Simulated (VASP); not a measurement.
Calculation: r2SCAN meta-GGA, VASP's PBE PAW potentials (set 64) (plane waves; VASP 6.6.1).

VASP ran on this input.

INCAR:
```
! general
SYSTEM  = Se
PREC    = Accurate
ENCUT   = 500
LREAL   = .False.   ! projection in real space or not
LASPH   = .True.   ! aspherical one-centre terms

! electronic loop
EDIFF   = 1E-6
NELM    = 100   ! most electronic steps
ALGO    = Normal
LMAXMIX = 4
LMIXTAU = .True.

! smearing
ISMEAR  = 0
SIGMA   = 0.05   ! width (eV)

! functional
METAGGA = R2SCAN

! ions
IBRION  = 2
NSW     = 40   ! most ionic steps
ISIF    = 3   ! ions, shape and volume
EDIFFG  = -0.02   ! ionic stop
PSTRESS = 300

! output
LWAVE   = .False.
LCHARG  = .False.
```

KPOINTS:
```
Automatic
0
Gamma
7 7 5
```

**POSCAR**
```
Se
1
    1.7915121018    -3.1029898982     0.0000000000
    1.7915121018     3.1029898982     0.0000000000
    0.0000000000     0.0000000000     5.1053056463
Se
3
Direct
  0.0000000000   0.2782766914   0.6666670000
  0.7217233086   0.7217233086   0.0000000000
  0.2782766914   0.0000000000   0.3333330000
```

POTCAR, in this order: Se (PBE.64 set). Program: vasp_std.

Output

File OSZICAR:
```
...
DAV:  14    -0.397874642035E+02    0.79017E-07   -0.78163E-09   416   0.102E-03
   2 F= -.30874114E+02 E0= -.30874114E+02  d E =0.353003E+00
       N       E                     dE             d eps       ncg     rms          rms(c)
DAV:   1    -0.415871952917E+02   -0.17997E+01   -0.13461E+01   867   0.239E+01    0.457E+00
DAV:   2    -0.414624226554E+02    0.12477E+00   -0.47697E-01   862   0.544E+00    0.239E+00
DAV:   3    -0.413685608616E+02    0.93862E-01   -0.25904E-01   872   0.355E+00    0.528E-01
DAV:   4    -0.413764572081E+02   -0.78963E-02   -0.60819E-03   922   0.724E-01    0.355E-01
DAV:   5    -0.413732415672E+02    0.32156E-02   -0.14280E-03   907   0.360E-01    0.110E-01
DAV:   6    -0.413762461504E+02   -0.30046E-02   -0.19168E-03   842   0.403E-01    0.249E-02
DAV:   7    -0.413766219827E+02   -0.37583E-03   -0.80323E-05   907   0.905E-02    0.136E-02
DAV:   8    -0.413765525383E+02    0.69444E-04   -0.11220E-05   932   0.367E-02    0.915E-03
DAV:   9    -0.413766631906E+02   -0.11065E-03   -0.30686E-05   832   0.605E-02    0.310E-03
DAV:  10    -0.413766518482E+02    0.11342E-04   -0.26117E-06   608   0.177E-02    0.113E-03
DAV:  11    -0.413766510799E+02    0.76823E-06   -0.55938E-07   416   0.808E-03
   3 F= -.31332820E+02 E0= -.31332820E+02  d E =-.105703E+00
       N       E                     dE             d eps       ncg     rms          rms(c)
DAV:   1    -0.413570023309E+02    0.19650E-01   -0.38963E-03   847   0.421E-01    0.767E-02
DAV:   2    -0.413569690679E+02    0.33263E-04   -0.12706E-04   892   0.898E-02    0.405E-02
DAV:   3    -0.413569373790E+02    0.31689E-04   -0.77257E-05   847   0.603E-02    0.803E-03
DAV:   4    -0.413569479851E+02   -0.10606E-04   -0.17120E-06   672   0.130E-02    0.554E-03
DAV:   5    -0.413569354360E+02    0.12549E-04   -0.11641E-06   496   0.108E-02    0.748E-04
DAV:   6    -0.413569512958E+02   -0.15860E-04   -0.10208E-06   436   0.101E-02    0.367E-04
DAV:   7    -0.413569474565E+02    0.38393E-05   -0.61768E-08   416   0.233E-03    0.356E-04
DAV:   8    -0.413569479610E+02   -0.50451E-06   -0.38222E-09   416   0.600E-04
   4 F= -.31332980E+02 E0= -.31332980E+02  d E =-.105863E+00
       N       E                     dE             d eps       ncg     rms          rms(c)
DAV:   1    -0.413085537771E+02    0.48394E-01   -0.92686E-01   832   0.624E+00    0.583E-01
DAV:   2    -0.413118751836E+02   -0.33214E-02   -0.43267E-02  1007   0.154E+00    0.199E-01
DAV:   3    -0.413117761204E+02    0.99063E-04   -0.12602E-03   877   0.294E-01    0.102E-01
DAV:   4    -0.413117071441E+02    0.68976E-04   -0.77180E-04   932   0.206E-01    0.351E-02
DAV:   5    -0.413116097102E+02    0.97434E-04   -0.19697E-04   867   0.138E-01    0.148E-02
DAV:   6    -0.413117589383E+02   -0.14923E-03   -0.90551E-05   892   0.950E-02    0.658E-03
DAV:   7    -0.413117603642E+02   -0.14259E-05   -0.97548E-06   862   0.331E-02    0.233E-03
DAV:   8    -0.413117648099E+02   -0.44457E-05   -0.16204E-06   461   0.135E-02    0.691E-04
DAV:   9    -0.413117633323E+02    0.14776E-05   -0.40502E-07   416   0.694E-03    0.458E-04
DAV:  10    -0.413117640989E+02   -0.76660E-06   -0.43100E-08   416   0.193E-03
   5 F= -.31350140E+02 E0= -.31350140E+02  d E =-.171596E-01
       N       E                     dE             d eps       ncg     rms          rms(c)
DAV:   1    -0.412229641130E+02    0.88799E-01   -0.18357E+00   832   0.880E+00    0.804E-01
DAV:   2    -0.412294494521E+02   -0.64853E-02   -0.85340E-02  1007   0.216E+00    0.284E-01
DAV:   3    -0.412292603357E+02    0.18912E-03   -0.24841E-03   877   0.414E-01    0.142E-01
DAV:   4    -0.412291038911E+02    0.15644E-03   -0.14749E-03   932   0.285E-01    0.506E-02
DAV:   5    -0.412289018956E+02    0.20200E-03   -0.40839E-04   862   0.198E-01    0.209E-02
DAV:   6    -0.412292067304E+02   -0.30483E-03   -0.17504E-04   887   0.132E-01    0.794E-03
DAV:   7    -0.412292118918E+02   -0.51613E-05   -0.14250E-05   877   0.408E-02    0.299E-03
DAV:   8    -0.412292164759E+02   -0.45841E-05   -0.24361E-06   596   0.165E-02    0.961E-04
DAV:   9    -0.412292150735E+02    0.14024E-05   -0.79816E-07   416   0.979E-03    0.632E-04
DAV:  10    -0.412292159960E+02   -0.92257E-06   -0.86929E-08   416   0.275E-03
   6 F= -.31357913E+02 E0= -.31357913E+02  d E =-.249321E-01
       N       E                     dE             d eps       ncg     rms          rms(c)
DAV:   1    -0.412380529066E+02   -0.88378E-02   -0.16855E-02   832   0.843E-01    0.784E-02
DAV:   2    -0.412381162364E+02   -0.63330E-04   -0.77559E-04  1002   0.206E-01    0.281E-02
DAV:   3    -0.412381168783E+02   -0.64182E-06   -0.21965E-05   887   0.387E-02    0.143E-02
DAV:   4    -0.412381135085E+02    0.33697E-05   -0.13573E-05   932   0.275E-02    0.462E-03
DAV:   5    -0.412381126720E+02    0.83654E-06   -0.33406E-06   829   0.180E-02
   7 F= -.31358005E+02 E0= -.31358005E+02  d E =-.250244E-01
       N       E                     dE             d eps       ncg     rms          rms(c)
DAV:   1    -0.412729411125E+02   -0.34828E-01   -0.48489E-02   857   0.148E+00    0.144E-01
DAV:   2    -0.412730090312E+02   -0.67919E-04   -0.22010E-03   972   0.345E-01    0.828E-02
DAV:   3    -0.412729248265E+02    0.84205E-04   -0.22719E-04   882   0.113E-01    0.207E-02
DAV:   4    -0.412729078486E+02    0.16978E-04   -0.23446E-05   937   0.448E-02    0.998E-03
DAV:   5    -0.412729135928E+02   -0.57442E-05   -0.22898E-05   867   0.458E-02    0.758E-03
DAV:   6    -0.412729159722E+02   -0.23794E-05   -0.48414E-06   847   0.214E-02    0.161E-03
DAV:   7    -0.412729152215E+02    0.75065E-06   -0.73069E-07   416   0.848E-03
   8 F= -.31358544E+02 E0= -.31358544E+02  d E =-.539350E-03
       N       E                     dE             d eps       ncg     rms          rms(c)
DAV:   1    -0.412704619694E+02    0.24540E-02   -0.24570E-04   842   0.105E-01    0.102E-02
DAV:   2    -0.412704638238E+02   -0.18544E-05   -0.11209E-05   982   0.246E-02    0.591E-03
DAV:   3    -0.412704616015E+02    0.22223E-05   -0.10523E-06   421   0.788E-03    0.162E-03
DAV:   4    -0.412704643430E+02   -0.27415E-05   -0.22767E-07   416   0.441E-03    0.819E-04
DAV:   5    -0.412704623107E+02    0.20323E-05   -0.57736E-08   416   0.242E-03    0.669E-04
DAV:   6    -0.412704639602E+02   -0.16494E-05   -0.14120E-08   416   0.126E-03    0.223E-04
DAV:   7    -0.412704630575E+02    0.90268E-06   -0.54671E-09   416   0.790E-04
   9 F= -.31358547E+02 E0= -.31358547E+02  d E =-.541872E-03
       N       E                     dE             d eps       ncg     rms          rms(c)
DAV:   1    -0.412569790950E+02    0.13485E-01   -0.17621E-02   837   0.896E-01    0.752E-02
DAV:   2    -0.412570463015E+02   -0.67206E-04   -0.75087E-04   962   0.203E-01    0.471E-02
DAV:   3    -0.412570563282E+02   -0.10027E-04   -0.38659E-05   932   0.570E-02    0.174E-02
DAV:   4    -0.412570543574E+02    0.19708E-05   -0.75489E-06   902   0.271E-02    0.438E-03
DAV:   5    -0.412570574637E+02   -0.31063E-05   -0.48306E-06   847   0.240E-02    0.248E-03
DAV:   6    -0.412570582826E+02   -0.81888E-06   -0.12754E-06   421   0.125E-02
  10 F= -.31358926E+02 E0= -.31358926E+02  d E =-.378887E-03
       N       E                     dE             d eps       ncg     rms          rms(c)
DAV:   1    -0.412488583310E+02    0.81991E-02   -0.62711E-03   837   0.534E-01    0.448E-02
DAV:   2    -0.412488825103E+02   -0.24179E-04   -0.26610E-04   972   0.121E-01    0.282E-02
DAV:   3    -0.412488869203E+02   -0.44100E-05   -0.13643E-05   922   0.336E-02    0.103E-02
DAV:   4    -0.412488855399E+02    0.13804E-05   -0.26623E-06   832   0.162E-02    0.263E-03
DAV:   5    -0.412488876960E+02   -0.21561E-05   -0.17829E-06   466   0.149E-02    0.146E-03
DAV:   6    -0.412488875257E+02    0.17026E-06   -0.44994E-07   416   0.697E-03
  11 F= -.31358985E+02 E0= -.31358985E+02  d E =-.438656E-03
```

**OUTCAR**
```
------------------------ aborting loop because EDIFF is reached ----------------------------------------
  FORCE on cell =-STRESS in cart. coord.  units (eV):
  Direction    XX          YY          ZZ          XY          YZ          ZX
  --------------------------------------------------------------------------------------
  Total        9.8793436      9.8793418      9.9177895      0.0000000      0.0000000      0.0000000
  in kB      299.6797189    299.6796644    300.8459360      0.0000000      0.0000000      0.0000000
  external PRESSURE =       0.0684398 kB  Pullay stress =     300.0000000 kB
  volume of cell :       52.82
      direct lattice vectors                 reciprocal lattice vectors
     1.733521805 -3.002547570 -0.000000000     0.288430176 -0.166525255  0.000000000
     1.733521805  3.002547570  0.000000000     0.288430176  0.166525255 -0.000000000
     0.000000000  0.000000000  5.073785682     0.000000000 -0.000000000  0.197091494
 POSITION                                       TOTAL-FORCE (eV/Angst)
 -----------------------------------------------------------------------------------
      2.23380     -2.13605      3.38253         0.004569      0.007913     -0.000000
      2.46650      0.00000      0.00000        -0.009137     -0.000000     -0.000000
      2.23380      2.13605      1.69126         0.004569     -0.007913      0.000000
 -----------------------------------------------------------------------------------
    total drift:                               -0.000249     -0.000425      0.000012
  FREE ENERGIE OF THE ION-ELECTRON SYSTEM (eV)
  ---------------------------------------------------
  free  energy   TOTEN  =       -41.2488875257 eV

  energy  without entropy=      -41.2488875257  energy(sigma->0) =      -41.24888753
  enthalpy is  TOTEN    =       -31.3589854371 eV   P V=        9.8899020886

 reached required accuracy - stopping structural energy minimisation
```
(Selected blocks of OUTCAR.)

### CONTCAR
```
Se
   1.00000000000000
     1.7335218051222467   -3.0025475695309409   -0.0000000000000000
     1.7335218051222467    3.0025475695309409    0.0000000000000000
     0.0000000000000000    0.0000000000000000    5.0737856820914891
  Se
     3
Direct
     0.9999999999743628    0.2885878583624549    0.6666669999999968
     0.7114121416631823    0.7114121416631823    0.0000000000000000
     0.2885878583624549    0.9999999999743628    0.3333330000000032
```

Energy and stress use the plane-wave basis of the starting cell.

The compound is Se in the trig structure. This run relaxes it under an external pressure of 30 GPa, where real selenium has already changed to other, metallic phases, so the trigonal chain structure here is a hypothetical continuation of the ambient phase. Symmetry was kept, so distortions that lower it aren't found.
